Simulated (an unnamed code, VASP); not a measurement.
# AlAs (honeycomb AlAs, 1 layer): VASP beside the unnamed code, part 2 of 2

One calculation is typed for both programs; each brings its own data sets. How far apart do they land? Of the first pair: The structure shown is the start of the unnamed-code relaxation below; VASP solves that cell, so the two are compared at the walk's first step.

VASP 6.6.1 and the unnamed code.

So far: The starting structure; the unnamed code: relaxation, PBE; VASP: single point, PBE, start cell, pair 1.

## 3. VASP: single point, PBE, start cell, pair 1 (continued)

Level of this step: PBE; plane waves and PAW (As, Al) (VASP).

Numbers of over 12 decimals in the logs are rounded to 6 here.

Parts of OUTCAR (step 3):

```text
ion  position               nearest neighbor table
   1  0.667  0.333  0.485-   2 2.40   2 2.40   2 2.40
   2  0.333  0.667  0.515-   1 2.40   1 2.40   1 2.40

  LATTYP: Found a hexagonal cell.
 ALAT       =     4.0700000000
 C/A-ratio  =     4.0540540541

 Subroutine GETGRP returns: Found  6 space group operations
 (whereof  6 operations were pure point group operations)

The static configuration has the point symmetry C_3v.

 Found     19 irreducible k-points:

   k-points           NKPTS =     19   k-points in BZ     NKDIM =     19   number of bands    NBANDS=     10

   dimension x,y,z NGX =    28 NGY =   28 NGZ =  108
   dimension x,y,z NGXF=    56 NGYF=   56 NGZF=  216

   ENCUT  =  400.0 eV  29.40 Ry    5.42 a.u.   6.64  6.64 26.91*2*pi/ulx,y,z

   NELECT =       8.0000    total number of electrons

 k-points in reciprocal lattice and weights: Automatic mesh
   0.00000000  0.00000000  0.00000000       0.007
   0.08333333 -0.00000000  0.00000000       0.042
   0.16666667  0.00000000  0.00000000       0.042
   0.25000000 -0.00000000  0.00000000       0.042
   0.33333333 -0.00000000  0.00000000       0.042
   0.41666667  0.00000000  0.00000000       0.042
   0.50000000 -0.00000000  0.00000000       0.021
   0.08333333  0.08333333  0.00000000       0.042
   0.16666667  0.08333333  0.00000000       0.083
[...]
0.33333333  0.25000000  0.00000000       0.083
   0.33333333  0.33333333  0.00000000       0.014

 dipolmoment           0.000000      0.000000     -0.069295 electrons x Angstroem

 average (electrostatic) potential at core
       1 -56.7590       2 -83.7062

 E-fermi :  -2.5809

 k-point     1 :       0.0000    0.0000    0.0000
  band No.  band energies     occupation
      1     -14.2197      2.00000
      2      -5.5144      2.00000
      3      -3.9459      2.00000
      4      -3.9459      2.00000
      5      -1.7592      0.00000
      6       0.1556      0.00000
      7       1.2925      0.00000
      8       1.2925      0.00000
      9       1.6376      0.00000
    ...

 k-point     2 :       0.0833   -0.0000    0.0000
  band No.  band energies     occupation
      1     -14.1654      2.00000
      2      -5.5011      2.00000
      3      -4.4717      2.00000
      4      -4.0446      2.00000
      5      -1.3082      0.00000
      6       0.2724      0.00000
      7       1.1941      0.00000
      8       1.5318      0.00000
      9       1.7195      0.00000
    ...

 k-point     3 :       0.1667    0.0000    0.0000
  band No.  band energies     occupation
      1     -14.0083      2.00000
      2      -5.8486      2.00000
      3      -4.9748      2.00000
      4      -4.2854      2.00000
      5      -0.8079      0.00000
      6       0.3318      0.00000
      7       1.4528      0.00000
      8       1.9190      0.00000
      9       2.1235      0.00000
    ...

  Total       -0.3284280     -0.3284279     -0.0555764      0.0000000     -0.0000000      0.0000000
  in kB       -2.2230405     -2.2230400     -0.3761814      0.0000000     -0.0000000      0.0000000
  external PRESSURE =      -1.6074206 kB  Pullay stress =       0.0000000 kB

  energy-cutoff  :      400.00
  volume of cell :      236.70
      direct lattice vectors                 reciprocal lattice vectors
     4.070000000  0.000000000  0.000000000     0.245700246  0.141855119  0.000000000
    -2.035000000  3.524723000  0.000000000     0.000000000  0.283710238  0.000000000
     0.000000000  0.000000000 16.500000000     0.000000000  0.000000000  0.060606061

 POSITION                                       TOTAL-FORCE (eV/Angst)
 -----------------------------------------------------------------------------------
      2.03500      1.17491      8.00000        -0.000000      0.000000      0.103649
      0.00000      2.34982      8.50000         0.000000     -0.000000     -0.103649
 -----------------------------------------------------------------------------------
    total drift:                                0.000000     -0.000055      0.000068

  FREE ENERGIE OF THE ION-ELECTRON SYSTEM (eV)
  ---------------------------------------------------
  free  energy   TOTEN  =        -8.3759883960 eV

  energy  without entropy=       -8.3759883941  energy(sigma->0) =       -8.37598840

 vacuum level on the upper side and lower side of the slab         1.288         2.162

 total charge
# of ion       s       p       d       tot
------------------------------------------
    1        1.212   1.612   0.019   2.844
    2        0.431   0.337   0.000   0.769
--------------------------------------------------
tot          1.644   1.949   0.019   3.612

[... 3 further parts left out ...]
```

## 4. Comparison

Known differences besides the potentials themselves: the data sets hold 18 valence electrons in the unnamed code (on its default PAW (the set named soft_2) files) and 8 in VASP; the cutoff is 420 eV in the unnamed code and 400 eV in VASP. Total energies have different zeros and are not compared.

Forces (eV/Å; atoms numbered as in POSCAR):

| atom | unnamed code x, y, z | VASP x, y, z |
| --- | --- | --- |
| As1 | 0.000, 0.000, 0.110 | 0.000, 0.000, 0.104 |
| Al2 | 0.000, 0.000, -0.110 | 0.000, 0.000, -0.104 |

The forces differ by 3.5 meV/Å r.m.s., which is 5.8 % of the r.m.s. force of 0.060 eV/Å (both taken over all components). Where the cell holds vacuum, a pressure given here is an average over it and none of the material.

## 5. The unnamed code: relaxation, PBE

This run makes the geometry at which the two programs are then compared.

The structure compared here is the end of the unnamed-code relaxation.

This is the run of step 2 again, met here at its other cell.

## 6. VASP: single point, PBE, cell relaxed in part, pair 2

The same cell, functional, mesh and smearing now go to VASP, with its own data sets.

The input, INCAR:

```
SYSTEM = AlAs
PREC = Accurate
ENCUT = 500
EDIFF = 1E-06
NELM = 120
ISMEAR = -1
SIGMA = 0.05
LREAL = .FALSE.
ALGO = Normal
GGA = PE
NBANDS = 10
LORBIT = 11
LWAVE = .FALSE.
LCHARG = .FALSE.
ISIF = 2
LDIPOL = .TRUE.
IDIPOL = 3
DIPOL = 0.5 0.5 0.5
LVHAR = .TRUE.
LASPH = .TRUE.
GGA_COMPAT = .FALSE.
EFERMI = MIDGAP
NELMDL = -8
```

The input, POSCAR:

```
AlAs
1.0
    4.0570476906      0.0000000000      0.0000000000
   -2.0285238453      3.5135063644      0.0000000000
    0.0000000000      0.0000000000     16.5000000000
As Al
1 1
Direct
    0.6666666667      0.3333333333      0.4865051791
    0.3333333334      0.6666666666      0.5134948209
```

The input, KPOINTS:

```
Automatic mesh
0
Gamma
12 12 1
0 0 0
```

The projector-augmented-wave data sets are As and Al (PBE family, release 64).

Started as:

```console
> mpirun -np 1 vasp_std
```

Log:

```text
[... set-up lines as in an earlier step ...]
 entering main loop
       N       E                     dE             d eps       ncg     rms          rms(c)
DAV:   1     0.384966552561E+02    0.38497E+02   -0.22671E+03   380   0.495E+02
DAV:   2    -0.473382523912E+01   -0.43230E+02   -0.39971E+02   550   0.788E+01
DAV:   3    -0.877857234024E+01   -0.40447E+01   -0.40333E+01   496   0.307E+01
DAV:   4    -0.885773439609E+01   -0.79162E-01   -0.79149E-01   602   0.526E+00
[...]
DAV:  22    -0.837998373334E+01   -0.28971E-05   -0.11509E-07   514   0.125E-03    0.293E-04
DAV:  23    -0.837998565174E+01   -0.19184E-05   -0.10612E-07   436   0.107E-03    0.321E-04
DAV:  24    -0.837998647974E+01   -0.82800E-06   -0.51628E-08   420   0.690E-04
   1 F= -.83799865E+01 E0= -.83799865E+01  d E =-.188343E-08
```

OUTCAR, selected parts (step 6):

```text
  Total        0.0664374      0.0664374     -0.0011487      0.0000000     -0.0000000      0.0000000
  in kB        0.4525728      0.4525728     -0.0078250      0.0000000     -0.0000000      0.0000000
  external PRESSURE =       0.2991069 kB  Pullay stress =       0.0000000 kB

 POSITION                                       TOTAL-FORCE (eV/Angst)
 -----------------------------------------------------------------------------------
      2.02852      1.17117      8.02734        -0.000000     -0.000000      0.002693
      0.00000      2.34234      8.47266         0.000000      0.000000     -0.002693
 -----------------------------------------------------------------------------------
    total drift:                               -0.000000      0.000000      0.000029

  FREE ENERGIE OF THE ION-ELECTRON SYSTEM (eV)
  ---------------------------------------------------
  free  energy   TOTEN  =        -8.3799864797 eV

  energy  without entropy=       -8.3799864779  energy(sigma->0) =       -8.37998648

[... 1 part as in an earlier step ...]

[... 2 further parts left out ...]
[key lines of the parts left out:]
E-fermi :  -2.5670
```

## 7. Side by side

What differs besides the data sets and the points named for the pairs above, as far as they apply: the data sets hold 18 valence electrons in the unnamed code (on its default PAW (the set named soft_2) files) and 8 in VASP; the cutoff is 420 eV in the unnamed code and 500 eV in VASP; the unnamed code's pressure holds a Pulay correction, VASP's none. Total energies have different zeros and are not compared.

The two programs side by side:

| quantity | unnamed code | VASP | difference |
| --- | --- | --- | --- |
| pressure (GPa) | 0.00 | 0.03 | -0.03 |
| gap on the k mesh (eV) | 1.707 | 1.704 | +0.003 |

The largest component of a force difference here is 5 meV/Å. A gap on the mesh is an upper bound, since the band edges may lie between its points. Where the cell holds vacuum, a pressure given here is an average over it and none of the material.

## 8. What came out

```json
{
  "r.m.s. force difference (single point, PBE, start cell, pair 1)": "3.5 meV/Å",
  "difference in gap on the k mesh (single point, PBE, cell relaxed in part, pair 2)": "0.0033 eV"
}
```

What this shows: The r.m.s. force difference is 3.5 meV/Å (single point, PBE, start cell, pair 1), within the 12 meV/Å picked in this series as the mark of a large difference. The data sets hold unlike numbers of valence electrons (18 in the unnamed code and 8 in VASP), so part of the differences may come from the potentials. Such differences can come from data sets, numerical settings and the points named under the comparisons, not from the functional's error against experiment.

[Lines on the potential files, build, host, timing and source positions are cut from VASP's logs without a mark.]

[Logs are printed without paths, hosts, clocks, repeated set-up lines and the standing remarks that a program may print on its own settings, such as how far it seeks lower states.]

[Hosts, paths, dates, database ids (printed as entryN), source tags and the programs' standing remarks are cut or masked in the printed files.]

[VASP runs that did not converge can be left out without a line of their own.]
